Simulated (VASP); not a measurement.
# TiP (F-43m) in VASP: notebook

TiP is run at these levels: PBE+U; tasks: single point.

Program: VASP 6.6.1. These are calculated values, not measurements. Logs are shortened: lines on timing, memory, paths and dates and some standing lists are left out, and cuts for length are marked.

## 1. The cell of the first run

Symmetry: F-43m, No. 216, cubic system. The conventional cell has a = 5.626 Å, b = 5.626 Å, c = 5.626 Å, α = 90.00°, β = 90.00°, γ = 90.00°. Ti (site symmetry -43m) has 4 P at 2.44 Å within 3.2 Å. P (site symmetry -43m) has 4 Ti at 2.44 Å within 3.2 Å.

## 2. Single point, PBE+U, collinear spin

INCAR reads:

```
SYSTEM = TiP
PREC     = Accurate       ! precision mode
ENCUT    = 500            ! plane-wave cutoff, eV
EDIFF    = 1E-6           ! SCF threshold, eV
ISMEAR   = -5             ! smearing method
SIGMA    = 0.1            ! smearing width, eV
LREAL    = .FALSE.        ! projectors in reciprocal space
LASPH    = .TRUE.         ! aspherical terms in the spheres
NELM     = 200            ! most SCF steps
ALGO     = Normal         ! electronic algorithm
ISIF     = 2              ! what is computed and relaxed
LWAVE    = .FALSE.        ! write WAVECAR
LCHARG   = .FALSE.        ! write CHGCAR
ISPIN    = 2              ! spin polarisation
MAGMOM   = 0.88 -0.12     ! initial moments
LORBIT   = 11             ! projections on sites
LMAXMIX  = 4              ! l up to which the mixer works
LDAU     = .TRUE.         ! DFT+U
LDAUTYPE = 2            
LDAUL    = 2 -1           ! shell
LDAUU    = 2.19 0         ! U, eV
LDAUJ    = 0 0          
LDAUPRINT= 1            
GGA      = PE             ! functional
NBANDS   = 20             ! bands
GGA_COMPAT= .FALSE.
```

KPOINTS reads:

```
regular mesh
0
G
  6 6 6
  0 0 0
```

POSCAR reads:

```
TiP
1.0
    0.0000000000      2.8129404000      2.8129404000
    2.8129404000      0.0000000000      2.8129404000
    2.8129404000      2.8129404000      0.0000000000
Ti P
1 1
Direct
    0.0000000000      0.0000000000      0.0000000000
    0.2500000000      0.2500000000      0.2500000000
```

Potentials or basis: VASP PAW PBE potentials, release 64 (Ti_sv, P).

Command:

```
$ cat potpaw_PBE.64/Ti_sv/POTCAR potpaw_PBE.64/P/POTCAR > POTCAR
$ mpirun -np 1 vasp_std > vasp.out
```

OUTCAR:

```text
SYSTEM = TiP
   PREC = Accurate
   ENCUT = 500
   EDIFF = 1E-6
   ISMEAR = -5
   LREAL = .FALSE.
   LASPH = .TRUE.
   NELM = 200
   ISIF = 2
   ISPIN = 2
   LORBIT = 11
   GGA = PE

 ion  position               nearest neighbor table
   1  0.000  0.000  0.000-   2 2.44   2 2.44   2 2.44   2 2.44
   2  0.250  0.250  0.250-   1 2.44   1 2.44   1 2.44   1 2.44

  LATTYP: Found a face centered cubic cell.
 ALAT       =     5.6258808000

  Lattice vectors:

 A1 = (   0.0000000000,   2.8129404000,   2.8129404000)
 A2 = (   2.8129404000,   0.0000000000,   2.8129404000)
 A3 = (   2.8129404000,   2.8129404000,   0.0000000000)

Analysis of symmetry for initial positions (statically):
=====================================================================
 Subroutine PRICEL returns:
 Original cell was already a primitive cell.

 Routine SETGRP: Setting up the symmetry group for a
 face centered cubic supercell.

 Subroutine GETGRP returns: Found 24 space group operations
 (whereof 24 operations were pure point group operations)
 out of a pool of 48 trial point group operations.

The static configuration has the point symmetry T_d .

Analysis of symmetry for dynamics (positions and initial velocities):
=====================================================================
 Subroutine PRICEL returns:
 Original cell was already a primitive cell.

 Routine SETGRP: Setting up the symmetry group for a
 face centered cubic supercell.

 Subroutine GETGRP returns: Found 24 space group operations
 (whereof 24 operations were pure point group operations)
 out of a pool of 48 trial point group operations.

The dynamic configuration has the point symmetry T_d .

Analysis of structural, dynamic, and magnetic symmetry:
=====================================================================
 Subroutine PRICEL returns:
 Original cell was already a primitive cell.

 Routine SETGRP: Setting up the symmetry group for a
 face centered cubic supercell.

 Subroutine GETGRP returns: Found 24 space group operations
 (whereof 24 operations were pure point group operations)
 out of a pool of 48 trial point group operations.

The overall configuration has the point symmetry T_d .

 Subroutine INISYM returns: Found 24 space group operations
 (whereof 24 operations are pure point group operations),
 and found     1 'primitive' translations

----------------------------------------------------------------------------------------

                                     Primitive cell

  volume of cell :      44.5155

  direct lattice vectors                    reciprocal lattice vectors
     0.000000000  2.812940400  2.812940400    -0.177749945  0.177749945  0.177749945
     2.812940400  0.000000000  2.812940400     0.177749945 -0.177749945  0.177749945
     2.812940400  2.812940400  0.000000000     0.177749945  0.177749945 -0.177749945

  length of vectors
     3.978098464  3.978098464  3.978098464     0.307871935  0.307871935  0.307871935

  position of ions in fractional coordinates (direct lattice)
     0.000000000  0.000000000  0.000000000
     0.250000000  0.250000000  0.250000000

  ion indices of the primitive-cell ions
   primitive index   ion index
                 1           1
                 2           2

----------------------------------------------------------------------------------------

 KPOINTS: regular mesh

Automatic generation of k-mesh.
 Grid dimensions read from file:
 generate k-points for:    6    6    6
[... 64 lines left out ...]
   ISYM   =      2    0-nonsym 1-usesym 2-fastsym
   POTIM  = 0.5000    time-step for ionic-motion
   TEBEG  =    0.0;   TEEND  =   0.0 temperature during run
   PSTRESS=    0.0 pullay stress
   NELECT =      17.0000    total number of electrons
   NUPDOWN=      -1.0000    fix difference up-down
   EMIN   =  10.00;   EMAX   =-10.00  energy-range for DOS
   EFERMI =   0.00;   METHOD = LEGACY
   ISMEAR =    -5;   SIGMA  =   0.10  broadening in eV -4-tet -1-fermi 0-gaus
   EFERMI_NEDOS =   21; number of points for ismear=-14 and -15
   IALGO  =     38    algorithm
   IMIX   =      4    mixing-type and parameters
     AMIX     =   0.40;   BMIX     =  1.00
     AMIX_MAG =   1.60;   BMIX_MAG =  1.00
  volume/ion in A,a.u.               =      22.26       150.20
  Fermi-wavevector in a.u.,A,eV,Ry     =   1.187738  2.244499 19.194028  1.410721
  Thomas-Fermi vector in A             =   2.323883
   LORBIT       =     11    0 simple, 1 ext, 2 COOP (PROOUT), +10 PAW based schemes
 LDA+U is selected, type is set to LDAUTYPE =  2
   angular momentum for each species LDAUL =     2   -1
   U (eV)           for each species LDAUU =   2.2  0.0
   J (eV)           for each species LDAUJ =   0.0  0.0
   GGA     = PE    functional components
   LHFCALC =     F    Hartree Fock is set to
   AEXX    =    0.0000 exact exchange contribution
   IVDW    =     0    specifies the selected vdW correction
   LEPSILON=     F    determine dielectric tensor
   LRPA    =     F    only Hartree local field effects (RPA)
 spin polarized calculation
 Fermi weights with tetrahedron method with Bloechl corrections
  energy-cutoff  :      500.00
  volume of cell :       44.52
 maximum number of plane-waves:      1158
 NGX is ok and might be reduce to    30
   NGX = 15   NGY = 15   NGZ = 15

atom =   1  type =  1  l = 2

 onsite density matrix

spin component  1

  0.2491 -0.0000  0.0000  0.0000  0.0000
 -0.0000  0.2491 -0.0000 -0.0000 -0.0000
  0.0000 -0.0000  0.0779 -0.0000  0.0000
  0.0000 -0.0000 -0.0000  0.2491  0.0000
  0.0000 -0.0000  0.0000  0.0000  0.0779

spin component  2

  0.2491 -0.0000  0.0000  0.0000  0.0000
 -0.0000  0.2491 -0.0000 -0.0000 -0.0000
  0.0000 -0.0000  0.0779 -0.0000  0.0000
  0.0000 -0.0000 -0.0000  0.2491  0.0000
  0.0000 -0.0000  0.0000  0.0000  0.0779

 occupancies and eigenvectors

  o =  0.0779  v =  0.0000  0.0000  0.0000  0.0000  0.0000  0.0000  0.0000 -1.0000  0.0000  0.0062      0.0000  0.0000  0.0000  0.0000  0.0000  0.0000  0.0000  0.0000  0.0000  0.0000
  o =  0.0779  v =  0.0000  0.0000  0.0000  0.0000  0.0000  0.0000 -0.0000  0.0062 -0.0000  1.0000      0.0000  0.0000  0.0000  0.0000  0.0000  0.0000  0.0000  0.0000  0.0000  0.0000
  o =  0.0779  v =  0.0000  0.0000 -0.9997 -0.0000  0.0246  0.0000  0.0000  0.0000  0.0000  0.0000      0.0000  0.0000  0.0000  0.0000  0.0000  0.0000  0.0000  0.0000  0.0000  0.0000
  o =  0.0779  v =  0.0000  0.0000  0.0246 -0.0000  0.9997  0.0000  0.0000  0.0000  0.0000  0.0000      0.0000  0.0000  0.0000  0.0000  0.0000  0.0000  0.0000  0.0000  0.0000  0.0000
  o =  0.2491  v =  0.0000  0.0000  0.0000  0.0000  0.0000  0.0000  0.8716 -0.0000 -0.4901 -0.0000      0.0000  0.0000  0.0000  0.0000  0.0000  0.0000  0.0000  0.0000  0.0000  0.0000
  o =  0.2491  v =  0.0000  0.0000  0.0000  0.0000  0.0000  0.0000  0.4901  0.0000  0.8716 -0.0000      0.0000  0.0000  0.0000  0.0000  0.0000  0.0000  0.0000  0.0000  0.0000  0.0000
  o =  0.2491  v =  0.0000  0.0000  0.0000  0.0000  0.0000  1.0000  0.0000  0.0000  0.0000  0.0000      0.0000  0.0000  0.0000  0.0000  0.0000  0.0000  0.0000  0.0000  0.0000  0.0000
  o =  0.2491  v =  0.0000  0.8119  0.0000 -0.5838 -0.0000  0.0000  0.0000  0.0000  0.0000  0.0000      0.0000  0.0000  0.0000  0.0000  0.0000  0.0000  0.0000  0.0000  0.0000  0.0000
  o =  0.2491  v =  1.0000  0.0000  0.0000  0.0000  0.0000  0.0000  0.0000  0.0000  0.0000  0.0000      0.0000  0.0000  0.0000  0.0000  0.0000  0.0000  0.0000  0.0000  0.0000  0.0000
  o =  0.2491  v =  0.0000  0.5838  0.0000  0.8119 -0.0000  0.0000  0.0000  0.0000  0.0000  0.0000      0.0000  0.0000  0.0000  0.0000  0.0000  0.0000  0.0000  0.0000  0.0000  0.0000

 number of electron      17.0000007 magnetization       0.0000196

 Free energy of the ion-electron system (eV)
  ---------------------------------------------------
  ext. energy  EPLUGINS =         0.00000000
  ---------------------------------------------------
  free energy    TOTEN  =       -12.63675858 eV

  energy without entropy =      -12.63675858  energy(sigma->0) =      -12.63675858

 E-fermi :   5.4015     XC(G=0):  -9.6020

 val. band max:        5.3173302057   @ k =   0.5000   0.3333   0.1667
 cond. band min:       5.4661705625   @ k =   0.3333   0.1667   0.0000
 fundamental gap:      0.1488403567
 Fermi energy:         5.4014843677

 spin component 1

 k-point     1 :       0.0000    0.0000    0.0000
  band No.  band energies     occupation
      1     -52.8545      1.00000
      2     -29.0684      1.00000
      3     -29.0684      1.00000
      4     -29.0684      1.00000
      5      -5.7277      1.00000
      6       2.6466      1.00000
[... 344 lines left out ...]
      6       1.4753      1.00000
[... 12 lines left out ...]
     19      18.9422      0.00000
     20      19.2944      0.00000
 Fermi energy:         5.4014843677

 spin component 2

 k-point     1 :       0.0000    0.0000    0.0000
  band No.  band energies     occupation
      1     -52.8545      1.00000
      2     -29.0684      1.00000
      3     -29.0684      1.00000
      4     -29.0684      1.00000
      5      -5.7277      1.00000
      6       2.6466      1.00000
[... 357 lines left out ...]
     19      18.9422      0.00000
     20      19.2856      0.00000

------------------------ aborting loop because EDIFF is reached ----------------------------------------

  FORCE on cell =-STRESS in cart. coord.  units (eV):
  Direction    XX          YY          ZZ          XY          YZ          ZX
  --------------------------------------------------------------------------------------
  -------------------------------------------------------------------------------------
  Total       -0.4553403     -0.4553403     -0.4553403      0.0000000     -0.0000000      0.0000000
  in kB      -16.3883447    -16.3883447    -16.3883447      0.0000000     -0.0000000      0.0000000
  external PRESSURE =     -16.3883447 kB  Pullay stress =       0.0000000 kB

 VOLUME and BASIS-vectors are now :
 -----------------------------------------------------------------------------
  energy-cutoff  :      500.00
  volume of cell :       44.52
      direct lattice vectors                 reciprocal lattice vectors
     0.000000000  2.812940400  2.812940400    -0.177749945  0.177749945  0.177749945
     2.812940400  0.000000000  2.812940400     0.177749945 -0.177749945  0.177749945
     2.812940400  2.812940400  0.000000000     0.177749945  0.177749945 -0.177749945

 POSITION                                       TOTAL-FORCE (eV/Angst)
 -----------------------------------------------------------------------------------
      0.00000      0.00000      0.00000        -0.000000      0.000000     -0.000000
      1.40647      1.40647      1.40647         0.000000     -0.000000      0.000000
 -----------------------------------------------------------------------------------
    total drift:                                0.000000      0.000000      0.000000

  FREE ENERGIE OF THE ION-ELECTRON SYSTEM (eV)
  ---------------------------------------------------
  free  energy   TOTEN  =       -12.6367585794 eV

  energy  without entropy=      -12.6367585794  energy(sigma->0) =      -12.63675858

 total charge

# of ion       s       p       d       tot
------------------------------------------
    1        2.198   6.120   1.786  10.104
    2        1.035   1.571   0.000   2.606
--------------------------------------------------
tot          3.233   7.691   1.786  12.711

 magnetization (x)

# of ion       s       p       d       tot
------------------------------------------
    1        0.000  -0.000   0.000   0.000
    2       -0.000  -0.000   0.000  -0.000
--------------------------------------------------
tot         -0.000  -0.000   0.000   0.000
```

Run time: 54 s. Hardware: 1 thread of Intel Xeon 8259CL, shared host; peak memory 0.16 GiB.

What came out:

* Free energy: -12.6368 eV
* Pressure: -1.6 GPa
* Net moment: 0.00 μB per cell
* Valence electrons inside the program's atomic spheres: Ti 10.10; P 2.61

Eigenvalues of the final occupation matrices:
| site | spin | trace | eigenvalues |
| --- | --- | --- | --- |
| site 1 d | 1 | 0.90 | 0.08 0.08 0.25 0.25 0.25 |
| site 1 d | 2 | 0.90 | 0.08 0.08 0.25 0.25 0.25 |

Caveat: the U is typed as a test and isn't derived for this compound; tetrahedron occupations give inexact forces and stress in metals.

## 3. Single point, PBE+U, collinear spin

INCAR reads:

```
SYSTEM = TiP
PREC = Accurate
ENCUT = 500
EDIFF = 1E-6
ISMEAR = -1
SIGMA = 0.0954
LREAL = .FALSE.
LASPH = .TRUE.
NELM = 200
ALGO = Normal
ISIF = 2
LWAVE = .FALSE.
LCHARG = .TRUE.
ISPIN = 2
MAGMOM = 0.96 -0.16
LORBIT = 11
LMAXMIX = 4
LDAU = .TRUE.
LDAUTYPE = 2
LDAUL = 2 -1
LDAUU = 3 0
LDAUJ = 0 0
LDAUPRINT = 1
GGA = PE
LELF = .TRUE.
LVHAR = .TRUE.
NBANDS = 20
GGA_COMPAT = .FALSE.
```

KPOINTS reads:

```
Automatic mesh
0
G
  6 6 6
  0 0 0
```

POSCAR is that of step 2.

Potentials or basis: VASP PAW PBE potentials, release 64 (Ti_sv, P).

Command:

```
$ cat potpaw_PBE.64/Ti_sv/POTCAR potpaw_PBE.64/P/POTCAR > POTCAR
$ mpirun -np 1 vasp_std > vasp.out
```

It took 63 s on 1 thread of Intel Xeon 8259CL, shared host; peak memory 0.16 GiB.

It converged, with:

```yaml
Free_energy: -12.0895 eV
Pressure: -0.9 GPa
Net_moment: 0.00 μB per cell
Valence_electrons_inside_the_program's_atomic_spheres: Ti 10.08; P 2.61
```

Levels at points of the mesh, in eV from the Fermi level:
Spin up:
```tsv
k point	band 6	band 7	band 8	band 9	band 10	band 11
(0.00, 0.00, 0.00)	-2.79	-2.79	-2.79	0.73	0.73	3.09
(0.50, 0.00, 0.00)	-4.41	-2.48	-2.48	0.65	0.89	0.89
(0.50, 0.50, 0.00)	-4.41	-2.13	-2.13	-0.79	1.03	1.19
```
Spin down:
| k point | band 4 | band 5 | band 6 | band 7 | band 8 | band 9 | band 10 | band 11 | band 12 | band 13 |
| --- | --- | --- | --- | --- | --- | --- | --- | --- | --- | --- |
| (0.00, 0.00, 0.00) | -34.70 | -11.19 | -2.79 | -2.79 | -2.79 | 0.73 | 0.73 | 3.09 | 4.36 | 4.36 |
| (0.50, 0.00, 0.00) | -34.71 | -10.13 | -4.41 | -2.48 | -2.48 | 0.65 | 0.89 | 0.89 | 2.66 | 2.66 |
| (0.50, 0.50, 0.00) | -34.71 | -9.77 | -4.41 | -2.13 | -2.13 | -0.79 | 1.03 | 1.19 | 1.19 | 1.40 |

Eigenvalues of the final occupation matrices:
```
    site  spin  trace               eigenvalues
site 1 d     1   0.89  0.08 0.08 0.25 0.25 0.25
site 1 d     2   0.89  0.08 0.08 0.25 0.25 0.25
```

Caveat: the U is typed as a test and isn't derived for this compound.
